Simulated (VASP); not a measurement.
Method: PBEsol GGA, VASP's PBE PAW potentials (set 64) (plane waves; VASP 6.6.1).

VASP ran on this input.

File KPOINTS:
```
Automatic mesh
0
Gamma
11 11 11
0 0 0
```

### INCAR
```
# general
SYSTEM  = HgS
PREC    = Accurate
ENCUT   = 500   # plane-wave cut-off (eV)
LREAL   = F
LASPH   = T   # aspherical one-centre terms

# electronic loop
EDIFF   = 1E-6
NELM    = 100
ALGO    = Normal   # blocked Davidson
LMAXMIX = 6   # l cut-off of mixed one-centre charges

# smearing
ISMEAR  = 1   # Methfessel-Paxton
SIGMA   = 0.1   # width (eV)

# functional
GGA     = PS   # PBEsol

# ions
IBRION  = 2   # conjugate gradients
NSW     = 40   # most ionic steps
ISIF    = 3   # ions, shape and volume
EDIFFG  = -0.02
PSTRESS = 50   # kbar

# output
LWAVE   = F
LCHARG  = F
```

File POSCAR:
```
HgS
1
    0.0000000000     2.8763842328     2.8763842328
    2.8763842328     0.0000000000     2.8763842328
    2.8763842328     2.8763842328     0.0000000000
Hg S
1 1
Direct
  0.0000000000   0.0000000000   0.0000000000
  0.2500000000   0.2500000000   0.2500000000
```

POTCAR, in this order: Hg S (PBE.64 set). Program: vasp_std.

The resulting files:

OUTCAR:
```
 ion  position               nearest neighbor table
   1  0.000  0.000  0.000-   2 2.49   2 2.49   2 2.49   2 2.49
   2  0.250  0.250  0.250-   1 2.49   1 2.49   1 2.49   1 2.49
  LATTYP: Found a face centered cubic cell.
 ALAT       =     5.7527684656
 Subroutine PRICEL returns:
 Original cell was already a primitive cell.
 Subroutine GETGRP returns: Found 24 space group operations
The static configuration has the point symmetry T_d .
The dynamic configuration has the point symmetry T_d .
 Subroutine INISYM returns: Found 24 space group operations
 Subroutine IBZKPT returns following result:
 Found     56 irreducible k-points:

 Following reciprocal coordinates:
            Coordinates               Weight
  0.000000  0.000000  0.000000      1.000000
  0.090909  0.000000  0.000000      8.000000
  0.181818  0.000000  0.000000      8.000000
  0.272727  0.000000  0.000000      8.000000
  0.363636  0.000000  0.000000      8.000000
  0.454545  0.000000  0.000000      8.000000
  0.090909  0.090909  0.000000      6.000000
  0.181818  0.090909  0.000000     24.000000
  0.272727  0.090909  0.000000     24.000000
...
```

File OSZICAR:
```
       N       E                     dE             d eps       ncg     rms          rms(c)
DAV:   1     0.113904688720E+03    0.11390E+03   -0.87682E+03  1472   0.122E+03
DAV:   2    -0.966726524292E+00   -0.11487E+03   -0.10885E+03  1651   0.290E+02
DAV:   3    -0.561402861320E+01   -0.46473E+01   -0.46298E+01  1771   0.595E+01
DAV:   4    -0.564957280737E+01   -0.35544E-01   -0.35538E-01  1626   0.544E+00
DAV:   5    -0.565007951695E+01   -0.50671E-03   -0.50671E-03  1776   0.644E-01    0.124E+01
DAV:   6    -0.524438761618E+01    0.40569E+00   -0.87179E-01  2189   0.152E+01    0.911E+00
DAV:   7    -0.523111052475E+01    0.13277E-01   -0.18495E-01  1506   0.375E+00    0.358E+00
DAV:   8    -0.522745627142E+01    0.36543E-02   -0.24773E-02  1601   0.238E+00    0.277E-01
DAV:   9    -0.522709238316E+01    0.36389E-03   -0.24128E-03  1711   0.859E-01    0.754E-02
DAV:  10    -0.522710977695E+01   -0.17394E-04   -0.17444E-04  1566   0.134E-01    0.557E-02
DAV:  11    -0.522711295350E+01   -0.31765E-05   -0.12104E-05  1734   0.415E-02    0.290E-02
DAV:  12    -0.522711626616E+01   -0.33127E-05   -0.65464E-06  1486   0.302E-02    0.652E-03
DAV:  13    -0.522711644119E+01   -0.17503E-06   -0.48093E-07   963   0.578E-03
   1 F= -.37417619E+01 E0= -.37418114E+01  d E =-.374176E+01
```

OUTCAR:
```
------------------------ aborting loop because EDIFF is reached ----------------------------------------
  FORCE on cell =-STRESS in cart. coord.  units (eV):
  Direction    XX          YY          ZZ          XY          YZ          ZX
  --------------------------------------------------------------------------------------
  Total        1.4755919      1.4755919      1.4755919      0.0000000      0.0000000     -0.0000000
  in kB       49.6713709     49.6713709     49.6713709      0.0000000      0.0000000     -0.0000000
  external PRESSURE =      -0.3286291 kB  Pullay stress =      50.0000000 kB
  volume of cell :       47.60
      direct lattice vectors                 reciprocal lattice vectors
     0.000000000  2.876384233  2.876384233    -0.173829349  0.173829349  0.173829349
     2.876384233  0.000000000  2.876384233     0.173829349 -0.173829349  0.173829349
     2.876384233  2.876384233  0.000000000     0.173829349  0.173829349 -0.173829349
  FREE ENERGIE OF THE ION-ELECTRON SYSTEM (eV)
  ---------------------------------------------------
  free  energy   TOTEN  =        -5.2271164412 eV

  energy  without entropy=       -5.2272649217  energy(sigma->0) =       -5.22716593
  enthalpy is  TOTEN    =        -3.7417619423 eV   P V=        1.4853544989

 reached required accuracy - stopping structural energy minimisation
```
(Selected blocks of OUTCAR.)

### OUTCAR
```
 val. band max:        2.4880636548   @ k =   0.0909   0.0000   0.0000

 cond. band min:       2.5818158018   @ k =   0.0000   0.0000   0.0000


 Fermi energy:         2.5775960115

 k-point     1 :       0.0000    0.0000    0.0000
  band No.  band energies     occupation
      1     -11.1422      2.00000
      2      -4.9023      2.00000
      3      -4.9023      2.00000
      4      -4.9023      2.00000
      5      -3.8709      2.00000
      6      -3.8709      2.00000
      7       2.0914      2.00000
      8       2.5818      0.92865
      9       2.5818      0.92865
     10       2.5818      0.92864
     11       8.4209      0.00000
     12       8.4209      0.00000
     13       8.4209      0.00000

 k-point     2 :       0.0909    0.0000    0.0000
  band No.  band energies     occupation
      1     -11.0956      2.00000
      2      -4.8937      2.00000
      3      -4.8797      2.00000
      4      -4.8797      2.00000
      5      -3.8733      2.00000
      6      -3.8733      2.00000
      7       1.3919      2.00000
      8       2.4881      2.02116
      9       2.4881      2.02116
     10       3.1279     -0.00000
     11       8.1607      0.00000
     12       8.5471      0.00000
     13       8.5471      0.00000

 k-point     3 :       0.1818    0.0000    0.0000
  band No.  band energies     occupation
      1     -10.9683      2.00000
      2      -4.8435      2.00000
      3      -4.8216      2.00000
      4      -4.8216      2.00000
      5      -3.8739      2.00000
      6      -3.8739      2.00000
      7       0.3429      2.00000
      8       2.2455      2.00003
      9       2.2455      2.00003
     10       3.6852     -0.00000
     11       7.9130      0.00000
     12       8.8408      0.00000
     13       8.8408      0.00000

 k-point     4 :       0.2727    0.0000    0.0000
  band No.  band energies     occupation
      1     -10.7966      2.00000
      2      -4.7535      2.00000
      3      -4.7535      2.00000
...
```

Unless said otherwise, spin-orbit coupling is left out, though it shifts the bands of the heavy elements here.

The structure was generated: HgS was put into the zinc blende type (F-43m), which need not be its known phase. It was relaxed first under an external pressure of 5 GPa.
